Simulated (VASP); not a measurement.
A convergence study with VASP on Cs (bcc): a few settings are varied, all else stays as given below, so the limit is that of these other settings. The cell's lengths are 1 % over those of the tabulated start; the pressures near zero at high cut-off show that this is close to the PBE equilibrium.

```yaml
crystal:
  lattice:
    - [-3.08050, 3.08050, 3.08050]
    - [3.08050, -3.08050, 3.08050]
    - [3.08050, 3.08050, -3.08050]
  atoms:
    - { symbol: Cs, position: [0.00000, 0.00000, 0.00000] }
```

Computed with PBE GGA, VASP's PBE PAW potentials (set 64) (plane waves; VASP 6.6.1). The last row used: LREAL = Auto, 600 eV cut-off, 8×8×8 Γ-centred mesh, first-order Methfessel-Paxton smearing of 0.10 eV, potentials Cs_sv.

| setting | E (eV/atom) | pressure (GPa) | plane waves |
|---|---|---|---|
| ENCUT = 300, LREAL = .FALSE., PREC = Normal | -0.8440 | -0.02 | 1409 |
| ENCUT = 400, LREAL = .FALSE., PREC = Normal | -0.8438 | -0.01 | 2148 |
| ENCUT = 500, LREAL = .FALSE., PREC = Normal | -0.8438 | 0.00 | 3043 |
| ENCUT = 600, LREAL = .FALSE., PREC = Normal | -0.8439 | 0.00 | 3931 |
| ENCUT = 500, LREAL = .FALSE., PREC = Accurate | -0.8438 | 0.00 | 3043 |
| ENCUT = 600, LREAL = .FALSE., PREC = Accurate | -0.8439 | 0.00 | 3931 |
| ENCUT = 300, LREAL = Auto, PREC = Normal | -0.8444 | -0.03 | 1409 |
| ENCUT = 400, LREAL = Auto, PREC = Normal | -0.8437 | -0.02 | 2148 |
| ENCUT = 500, LREAL = Auto, PREC = Normal | -0.8438 | 0.00 | 3043 |
| ENCUT = 600, LREAL = Auto, PREC = Normal | -0.8440 | 0.01 | 3931 |
| ENCUT = 300, LREAL = Auto, PREC = Accurate | -0.8440 | -0.02 | 1409 |
| ENCUT = 400, LREAL = Auto, PREC = Accurate | -0.8436 | -0.01 | 2148 |
| ENCUT = 500, LREAL = Auto, PREC = Accurate | -0.8437 | 0.00 | 3043 |
| ENCUT = 600, LREAL = Auto, PREC = Accurate | -0.8440 | 0.01 | 3931 |

Left out are rungs that failed or repeat a setting and relaxations that didn't move; long series are thinned to 24 rows.

The compound is Cs in the bcc structure. The cell was not relaxed at this level.
